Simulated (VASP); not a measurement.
CeSb2Rh2:

```xyz
5
Lattice="0.0000 4.4566 0.0000 4.4566 0.0000 0.0000 2.2283 2.2283 -5.0537" Properties=species:S:1:pos:R:3 pbc="T T T"
Sb    2.2283    2.2283   -1.2634
Sb    4.4566    4.4566   -3.7902
Ce    0.0000    0.0000    0.0000
Rh    2.2283    4.4566   -2.5268
Rh    4.4566    2.2283   -2.5268
```

The cell was built by a generator and needn't be a form met in nature.

Base run:

| Quantity | Value |
| --- | --- |
| Program | VASP 6.6.1 |
| Functional | PBE |
| Potentials or basis | VASP PAW PBE potentials, release 64 (Sb, Ce, Rh_pv) |
| Cutoff | 520 eV |
| k mesh | 5 × 5 × 5 |
| Occupations | fermi-dirac, width 0.1 eV |
| Spin | no spin polarisation |

Its results: band gap on the k mesh none (metal or under the smearing width); pressure 12.4 GPa; largest force 2.223 eV/Å.

Question: The run is repeated on the same cell with these changes: occupations from fermi-dirac, width 0.1 eV to tetrahedron; further incar settings from ALGO = Normal; EDIFF = 1e-07; NBANDS = 34 to ALGO = Normal; EDIFF = 1e-06; NBANDS = 34. What comes out?

Answer: Band gap on the k mesh none (metal or under the smearing width); pressure 11.9 GPa; largest force 2.139 eV/Å.

Caveats: without U or exact exchange the f levels are misplaced, which can close gaps and shift moments and volumes; forces of over 1 eV/Å show positions far from the minimum, so gaps and moduli don't describe the material at rest.

Not every run made on this cell is shown here.

Time and hardware: of two timed runs behind this (PBE single point; inputs of 5 atoms), the shorter needed 2.1 min of wall time and the longer 2.4 min, on one MPI rank of Intel Xeon Platinum 8259CL (Skylake/Cascade Lake). Launch command: `mpirun -np 1 vasp_std > vasp.out`. The hosts were shared with other jobs, which can slow a run.
